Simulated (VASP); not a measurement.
# V on the Fe site in Fe, part 2 of 2

Aim: the formation energy and local structure of V on the Fe site in Fe.

VASP 6.6.1, plane waves and PAW; the level of theory is named at each step.

Still holding for the runs below: The magnetic state follows from one typed start and may not be the lowest.

So far. Step 5 (Reference V): The run ended after 3 ionic steps, 0.048 eV below its first step, once forces and stress met EDIFFG = -0.02. Step 5 (Reference V): Energy at zero smearing: -9.60024 eV.

## Step 6: The defect cell

This step: PBEsol, spin-polarised from a ferromagnetic start; plane waves and PAW (V, Fe) (VASP 6.6.1).

System of this step: VFe53. The cell holds 54 atoms: 1 V and 53 Fe. Cell: a = 8.347 Å, b = 8.347 Å, c = 8.347 Å, α = 90.0°, β = 90.0°, γ = 90.0°. It derives from Fe. Nearest the centre at fractional (0.000, 0.000, 0.000): V1 at 0.00 Å, Fe6 at 2.41 Å, Fe12 at 2.41 Å, Fe29 at 2.41 Å, Fe52 at 2.41 Å, Fe42 at 2.41 Å, Fe38 at 2.41 Å, Fe34 at 2.41 Å.

The host is treated as a metal, since its gap is under 0.3 eV or closed. The run keeps 48 symmetry operations, which cuts the number of k-points but bars distortions that break them. The atoms relax at the host's fixed cell.

The input, INCAR:

```
SYSTEM = VFe53
PREC = Normal
ENCUT = 300
EDIFF = 1E-05
NELM = 120
ISMEAR = 1
SIGMA = 0.2
LREAL = Auto
ALGO = Fast
GGA = PS
ISPIN = 2
MAGMOM = 2 3 3 3 3 3 3 3 3 3 3 3 3 3 3 3 3 3 3 3 3 3 3 3 3 3 3 3 3 3 3 3 3 3 3 3 3 3 3 3 3 3 3 3 3 3 3 3 3 3 3 3 3 3
NBANDS = 356
LASPH = .TRUE.
LMAXMIX = 4
LORBIT = 11
LWAVE = .FALSE.
LCHARG = .TRUE.
KPAR = 4
NCORE = 2
IBRION = 2
NSW = 50
ISIF = 2
EDIFFG = -0.03
POTIM = 0.4
MAXMIX = 40
ISYM = 2
```

The input, POSCAR:

```
VFe53
1.0
    8.3471355888      0.0000000000      0.0000000000
    0.0000000000      8.3471355888      0.0000000000
    0.0000000000      0.0000000000      8.3471355888
V Fe
1 53
Direct
    0.0000000000      0.0000000000      0.0000000000
    0.3333333300      0.0000000000      0.0000000000
    0.6666666700      0.0000000000      0.0000000000
    0.0000000000      0.3333333300      0.0000000000
    0.0000000000      0.0000000000      0.3333333300
    0.1666666700      0.1666666700      0.1666666700
    0.3333333300      0.3333333300      0.0000000000
    0.3333333300      0.0000000000      0.3333333300
    0.5000000000      0.1666666700      0.1666666700
    0.6666666700      0.3333333300      0.0000000000
    0.6666666700      0.0000000000      0.3333333300
    0.8333333300      0.1666666700      0.1666666700
    0.0000000000      0.6666666700      0.0000000000
    0.0000000000      0.3333333300      0.3333333300
    0.1666666700      0.5000000000      0.1666666700
    0.3333333300      0.6666666700      0.0000000000
    0.0000000000      0.0000000000      0.6666666700
    0.1666666700      0.1666666700      0.5000000000
    0.3333333300      0.3333333300      0.3333333300
    0.5000000000      0.5000000000      0.1666666700
    0.6666666700      0.6666666700      0.0000000000
    0.3333333300      0.0000000000      0.6666666700
    0.5000000000      0.1666666700      0.5000000000
    0.6666666700      0.3333333300      0.3333333300
    0.8333333300      0.5000000000      0.1666666700
    0.6666666700      0.0000000000      0.6666666700
    0.8333333300      0.1666666700      0.5000000000
    0.0000000000      0.6666666700      0.3333333300
    0.1666666700      0.8333333300      0.1666666700
    0.0000000000      0.3333333300      0.6666666700
    0.1666666700      0.5000000000      0.5000000000
    0.3333333300      0.6666666700      0.3333333300
    0.5000000000      0.8333333300      0.1666666700
    0.1666666700      0.1666666700      0.8333333300
    0.3333333300      0.3333333300      0.6666666700
    0.5000000000      0.5000000000      0.5000000000
    0.6666666700      0.6666666700      0.3333333300
    0.8333333300      0.8333333300      0.1666666700
    0.5000000000      0.1666666700      0.8333333300
    0.6666666700      0.3333333300      0.6666666700
    0.8333333300      0.5000000000      0.5000000000
    0.8333333300      0.1666666700      0.8333333300
    0.0000000000      0.6666666700      0.6666666700
    0.1666666700      0.8333333300      0.5000000000
    0.1666666700      0.5000000000      0.8333333300
    0.3333333300      0.6666666700      0.6666666700
    0.5000000000      0.8333333300      0.5000000000
    0.5000000000      0.5000000000      0.8333333300
    0.6666666700      0.6666666700      0.6666666700
    0.8333333300      0.8333333300      0.5000000000
    0.8333333300      0.5000000000      0.8333333300
    0.1666666700      0.8333333300      0.8333333300
    0.5000000000      0.8333333300      0.8333333300
    0.8333333300      0.8333333300      0.8333333300
```

The input, KPOINTS:

```
Automatic mesh
0
Monkhorst-Pack
4 4 4
0 0 0
```

PAW data sets: V and Fe (PBE family, release 64).

Launch:

```sh
mpirun -np 8 vasp_std
```

Elapsed: 4.7 min, on 8 MPI ranks of AMD EPYC 7R43, shared host; peak memory 3.2 GiB.

Relaxation path:

| step | energy less that of the first step (eV) | largest force (eV/Å) |
| --- | --- | --- |
| 1 | 0.0000 | 0.0890 |
| 2 | -0.0034 | 0.0331 |
| 3 | -0.0040 | 0.0221 |

This step gave:

* electronic cycles: 34
* electrons: 429
* free energy (TOTEN): -483.4642 eV
* energy at zero smearing: -483.4774 eV
* Fermi energy: 6.329 eV
* moment of the cell, from the last line of the log: 111.0 μB

Spin moment in the PAW sphere by element, in μB:

| element | atoms | mean | spread (r.m.s.) | least | largest |
| --- | --- | --- | --- | --- | --- |
| V | 1 | -1.11 | 0.00 | -1.11 | -1.11 |
| Fe | 53 | 2.10 | 0.04 | 2.03 | 2.17 |

The atoms nearest the centre:

| atom | distance (Å) | spin moment in the PAW sphere (μB) |
| --- | --- | --- |
| V1 | 0.00 | -1.11 |
| Fe6 | 2.41 | 2.03 |
| Fe12 | 2.41 | 2.03 |
| Fe29 | 2.41 | 2.03 |
| Fe52 | 2.41 | 2.03 |
| Fe42 | 2.41 | 2.03 |
| Fe38 | 2.41 | 2.03 |
| Fe34 | 2.41 | 2.03 |
| Fe54 | 2.41 | 2.03 |
| Fe17 | 2.79 | 2.09 |
| Fe13 | 2.79 | 2.09 |
| Fe2 | 2.79 | 2.09 |
| Fe4 | 2.79 | 2.09 |
| Fe5 | 2.79 | 2.09 |

Spin density in the ac plane at fractional y = 0.000, through the centre, with atoms of V and Fe within 0.45 Å of it.

Values in e/Å³, 12 rows by 16 columns, each cell a mean:
```
-0.4 -0.1  0.0  0.0  0.5  1.5  0.6  0.0  0.0  0.3  1.4  1.0  0.1  0.0 -0.1 -0.3
 0.0  0.0  0.0  0.0  0.0  0.0  0.0  0.0  0.0  0.0  0.0  0.0  0.0  0.0  0.0  0.0
 0.2  0.0  0.0  0.0  0.1  0.2  0.1  0.0  0.0  0.0  0.2  0.1  0.0  0.0  0.0  0.1
 2.1  0.5  0.0  0.0  0.9  2.3  1.0  0.1  0.0  0.4  2.1  1.6  0.2  0.0  0.2  1.5
 1.4  0.3  0.0  0.0  0.5  1.6  0.6  0.0  0.0  0.3  1.4  1.0  0.1  0.0  0.1  1.0
 0.0  0.0  0.0  0.0  0.0  0.0  0.0  0.0  0.0  0.0  0.0  0.0  0.0  0.0  0.0  0.0
 0.2  0.0  0.0  0.0  0.0  0.2  0.1  0.0  0.0  0.0  0.2  0.1  0.0  0.0  0.0  0.1
 2.1  0.5  0.0  0.0  0.9  2.3  1.0  0.1  0.0  0.4  2.1  1.6  0.2  0.0  0.2  1.5
 1.4  0.3  0.0  0.0  0.5  1.6  0.6  0.0  0.0  0.3  1.4  1.0  0.1  0.0  0.1  0.9
 0.0  0.0  0.0  0.0  0.0  0.0  0.0  0.0  0.0  0.0  0.0  0.0  0.0  0.0  0.0  0.0
-0.1 -0.1  0.0  0.0  0.0  0.2  0.1  0.0  0.0  0.0  0.2  0.1  0.0  0.0  0.0 -0.1
-0.5 -0.2  0.0  0.0  0.9  2.3  1.0  0.1  0.0  0.4  2.1  1.5  0.2  0.0 -0.1 -0.4
```
Columns run along a (8.3 Å), rows up along c (8.3 Å). Atoms in or near the plane, at fractional coordinates: V at (0.00, 0.00), Fe at (0.33, 0.00), Fe at (0.67, 0.00), Fe at (0.00, 0.33), Fe at (0.33, 0.33), Fe at (0.67, 0.33), Fe at (0.00, 0.67), Fe at (0.33, 0.67), Fe at (0.67, 0.67).

Valence density in the ac plane at fractional y = 0.000, through the centre, with atoms of V and Fe within 0.45 Å of it. It is the smooth field of the valence electrons, not physical close to the nuclei.

Values in e/Å³, 12 rows by 16 columns, each cell a mean:
```
1.1 0.5 0.3 0.3 1.4 3.6 1.6 0.3 0.3 0.8 3.3 2.5 0.5 0.3 0.3 0.9
0.3 0.3 0.3 0.3 0.3 0.3 0.3 0.3 0.3 0.3 0.3 0.3 0.3 0.3 0.3 0.3
0.6 0.4 0.3 0.3 0.4 0.6 0.4 0.3 0.3 0.3 0.6 0.5 0.3 0.3 0.3 0.5
5.0 1.2 0.3 0.4 2.1 5.5 2.3 0.4 0.3 1.1 4.9 3.7 0.6 0.3 0.6 3.5
3.4 0.9 0.3 0.3 1.5 3.6 1.6 0.3 0.3 0.8 3.2 2.5 0.5 0.3 0.5 2.4
0.3 0.3 0.3 0.3 0.3 0.3 0.3 0.3 0.3 0.3 0.3 0.3 0.3 0.3 0.3 0.3
0.6 0.4 0.3 0.3 0.4 0.6 0.4 0.3 0.3 0.3 0.6 0.5 0.3 0.3 0.3 0.5
5.1 1.3 0.3 0.4 2.1 5.5 2.3 0.4 0.3 1.1 4.9 3.7 0.6 0.3 0.6 3.6
3.3 0.9 0.3 0.3 1.5 3.6 1.6 0.3 0.3 0.8 3.3 2.5 0.5 0.3 0.5 2.3
0.3 0.3 0.3 0.3 0.3 0.3 0.3 0.3 0.3 0.3 0.3 0.3 0.3 0.3 0.3 0.3
0.4 0.3 0.3 0.3 0.4 0.6 0.4 0.3 0.3 0.3 0.6 0.5 0.3 0.3 0.3 0.3
1.5 0.6 0.3 0.4 2.1 5.5 2.4 0.4 0.3 1.1 4.9 3.7 0.6 0.3 0.4 1.2
```
Columns run along a (8.3 Å), rows up along c (8.3 Å). Atoms in or near the plane, at fractional coordinates: V at (0.00, 0.00), Fe at (0.33, 0.00), Fe at (0.67, 0.00), Fe at (0.00, 0.33), Fe at (0.33, 0.33), Fe at (0.67, 0.33), Fe at (0.00, 0.67), Fe at (0.33, 0.67), Fe at (0.67, 0.67).

The run ended after 3 ionic steps, 0.004 eV below its first step, once the forces on the free atoms met EDIFFG = -0.03.

The 8 first neighbours (Fe) lie 2.41 Å from the site in the perfect crystal and 2.41 Å on average after the relaxation (+0.2 %).

## Step 7: Putting the energies together

This step: point defect, PBEsol; plane waves and PAW (VASP 6.6.1).

No new run; the numbers come from the runs before.

Numbers from this step:

- formation energy of the neutral defect: -0.6729 eV

Formation energy:

| formation energy (eV) | largest move (Å) |
| --- | --- |
| -0.6729 | 0.005511 |

E_f is E(defect cell) less E(perfect cell), corrected for the atoms exchanged with their references.

References, in eV an atom: V -9.600 (crystal Im-3m) and Fe -8.928 (the host). They were run at the supercell's cutoff and functional, without U, and count both elements from their own phases.

## Step 8: Results

| Property | Result |
| --- | --- |
| formation energy at charge 0 | -0.673 eV |

V on the Fe site costs -0.67 eV, with every exchanged atom at the energy of its element. The 8 first neighbours (Fe) lie 2.41 Å from the site in the perfect crystal and 2.41 Å on average after the relaxation (+0.2 %). The neutral formation energy is negative against the pure elements. These references then lie outside the range where the host is stable, or the host takes the defect up of itself. With metallic smearing the value can move by tenths of an eV with the k mesh. The supercell of 54 atoms is small, so interactions between images remain.

[Lines on the potential files, build, host, timing and source positions are cut from VASP's logs without a mark.]

[Logs are printed without paths, hosts, clocks, repeated set-up lines and the standing remarks that a program may print on its own settings, such as how far it seeks lower states.]

[Hosts, paths, dates, database ids (printed as entryN), source tags and the programs' standing remarks are cut or masked in the printed files.]

[Runs that stopped without an error message from VASP are left out.]

[In band tables of VASP the shares of atoms and orbitals are scaled to a sum of 1 inside the atoms' spheres.]
